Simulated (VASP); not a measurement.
Method: LDA (Ceperley-Alder, Perdew-Zunger), VASP's LDA PAW potentials (set 64) (plane waves; VASP).

Input for VASP

### POSCAR
```
GaN
1
    4.3294903795     0.0000000000     0.0000000000
    0.0000000000     3.0624446368     0.0000000000
    0.0000000000     0.0000000000     3.2157899176
Ga N
2 2
Direct
  0.0044239695   0.0000000000   0.0000000000
  0.5044239695   0.5000000000   0.5000000000
  0.2455760305   0.0000000000   0.5000000000
  0.7455760305   0.5000000000   0.0000000000
```

**KPOINTS_OPT**
```
k-points along high-symmetry lines
15
Line-mode
Reciprocal
  0.000000   0.000000   0.000000 ! GAMMA
  0.500000   0.500000   0.000000 ! S

  0.000000   0.000000   0.000000 ! GAMMA
  0.000000   0.000000   0.500000 ! Z

  0.000000   0.000000   0.000000 ! GAMMA
  0.500000   0.000000   0.000000 ! X

  0.000000   0.000000   0.000000 ! GAMMA
  0.000000   0.500000   0.000000 ! Y

  0.000000   0.000000   0.000000 ! GAMMA
  0.500000   0.000000   0.500000 ! U

  0.000000   0.000000   0.000000 ! GAMMA
  0.000000   0.500000   0.500000 ! T

  0.500000   0.500000   0.000000 ! S
  0.500000   0.500000   0.500000 ! R

  0.000000   0.000000   0.500000 ! Z
  0.500000   0.500000   0.500000 ! R
```

KPOINTS:
```
Automatic mesh
0
Gamma
5 7 7
0 0 0
```

**INCAR**
```
SYSTEM = GaN
PREC = Accurate
ENCUT = 520
EDIFF = 1E-6
NELM = 100
ALGO = Normal
LREAL = .FALSE.
LASPH = .TRUE.
ISMEAR = 0
SIGMA = 0.05
LMAXMIX = 4
LWAVE = .TRUE.
LCHARG = .FALSE.
LORBIT = 11
ISIF = 2
```

POTCAR, in this order: Ga_d N (LDA.64 set). Program: vasp_std.

What VASP printed:

OUTCAR:
```
 ion  position               nearest neighbor table
   1  0.004  0.000  0.000-   4 1.90   4 1.90   3 1.92   3 1.92
   2  0.504  0.500  0.500-   3 1.90   3 1.90   4 1.92   4 1.92
   3  0.246  0.000  0.500-   2 1.90   2 1.90   1 1.92   1 1.92
   4  0.746  0.500  0.000-   1 1.90   1 1.90   2 1.92   2 1.92
  LATTYP: Found a simple orthorhombic cell.
 ALAT       =     3.0624446368
 B/A-ratio  =     1.0500728336
 C/A-ratio  =     1.4137367015
 Subroutine PRICEL returns following result:
  LATTYP: Found a body centered orthorhombic cell.
 ALAT       =     3.0624446368
 B/A-ratio  =     1.0500728336
 C/A-ratio  =     1.4137367015
 Subroutine GETGRP returns: Found  4 space group operations
The static configuration has the point symmetry C_2v.
The dynamic configuration has the point symmetry C_2v.
 Subroutine INISYM returns: Found  4 space group operations
 Subroutine IBZKPT returns following result:
 Found     48 irreducible k-points:

 Following reciprocal coordinates:
            Coordinates               Weight
  0.000000  0.000000  0.000000      1.000000
  0.200000  0.000000  0.000000      2.000000
  0.400000  0.000000  0.000000      2.000000
  0.000000  0.142857  0.000000      2.000000
  0.200000  0.142857  0.000000      4.000000
  0.400000  0.142857  0.000000      4.000000
  0.000000  0.285714  0.000000      2.000000
  0.200000  0.285714  0.000000      4.000000
  0.400000  0.285714  0.000000      4.000000
  0.000000  0.428571  0.000000      2.000000
  0.200000  0.428571  0.000000      4.000000
  0.400000  0.428571  0.000000      4.000000
  0.000000  0.000000  0.142857      2.000000
  0.200000  0.000000  0.142857      4.000000
  0.400000  0.000000  0.142857      4.000000
  0.000000  0.142857  0.142857      4.000000
  0.200000  0.142857  0.142857      8.000000
...
```

**OSZICAR**
```
       N       E                     dE             d eps       ncg     rms          rms(c)
DAV:   1     0.259910692555E+03    0.25991E+03   -0.18991E+04  2348   0.307E+03
DAV:   2    -0.500787338827E+00   -0.26041E+03   -0.25168E+03  2344   0.509E+02
DAV:   3    -0.310173263566E+02   -0.30517E+02   -0.30278E+02  2424   0.149E+02
DAV:   4    -0.320781985807E+02   -0.10609E+01   -0.10581E+01  2898   0.291E+01
DAV:   5    -0.320937894539E+02   -0.15591E-01   -0.15588E-01  2394   0.329E+00    0.110E+01
DAV:   6    -0.277907802211E+02    0.43030E+01   -0.15478E+01  3846   0.619E+01    0.321E+00
DAV:   7    -0.278390273107E+02   -0.48247E-01   -0.16148E+00  2250   0.981E+00    0.262E+00
DAV:   8    -0.277997405859E+02    0.39287E-01   -0.30713E-01  3710   0.801E+00    0.942E-01
DAV:   9    -0.277771472250E+02    0.22593E-01   -0.11471E-01  3750   0.588E+00    0.270E-01
DAV:  10    -0.277780006168E+02   -0.85339E-03   -0.54783E-03  2470   0.795E-01    0.878E-02
DAV:  11    -0.277777322362E+02    0.26838E-03   -0.14071E-03  3486   0.754E-01    0.930E-03
DAV:  12    -0.277777497579E+02   -0.17522E-04   -0.17366E-04  2178   0.104E-01    0.132E-02
DAV:  13    -0.277777450892E+02    0.46686E-05   -0.16433E-05  2834   0.561E-02    0.195E-03
DAV:  14    -0.277777455065E+02   -0.41722E-06   -0.43071E-06  2150   0.149E-02
   1 F= -.27777746E+02 E0= -.27777746E+02  d E =-.356739E-11
       N       E                     dE             ncg
       N       E                     dE             ncg
       N       E                     dE             ncg
```

OUTCAR:
```
------------------------ aborting loop because EDIFF is reached ----------------------------------------
  FORCE on cell =-STRESS in cart. coord.  units (eV):
  Direction    XX          YY          ZZ          XY          YZ          ZX
  --------------------------------------------------------------------------------------
  Total        2.8949514      4.3252041      0.0639608      0.0000000      0.0000000      0.0000000
  in kB      108.7825324    162.5266182      2.4034302      0.0000000      0.0000000      0.0000000
  external PRESSURE =      91.2375270 kB  Pullay stress =       0.0000000 kB
  volume of cell :       42.64
      direct lattice vectors                 reciprocal lattice vectors
     4.329490380  0.000000000  0.000000000     0.230974067  0.000000000  0.000000000
     0.000000000  3.062444637  0.000000000     0.000000000  0.326536515  0.000000000
     0.000000000  0.000000000  3.215789918     0.000000000  0.000000000  0.310965587
  FREE ENERGIE OF THE ION-ELECTRON SYSTEM (eV)
  ---------------------------------------------------
  free  energy   TOTEN  =       -27.7777455065 eV

  energy  without entropy=      -27.7777455065  energy(sigma->0) =      -27.77774551

 total charge

# of ion       s       p       d       tot
------------------------------------------
    1        0.812   0.997  10.222  12.031
    2        0.812   0.997  10.222  12.031
    3        1.209   2.541   0.000   3.751
    4        1.209   2.541   0.000   3.751
--------------------------------------------------
tot          4.043   7.077  20.444  31.564
```
(Selected blocks of OUTCAR.)

The compound is GaN in the zinc blende structure, a metastable form; wurtzite is the usual one. This cell is a film held at an in-plane strain of -3 % and -3 %.
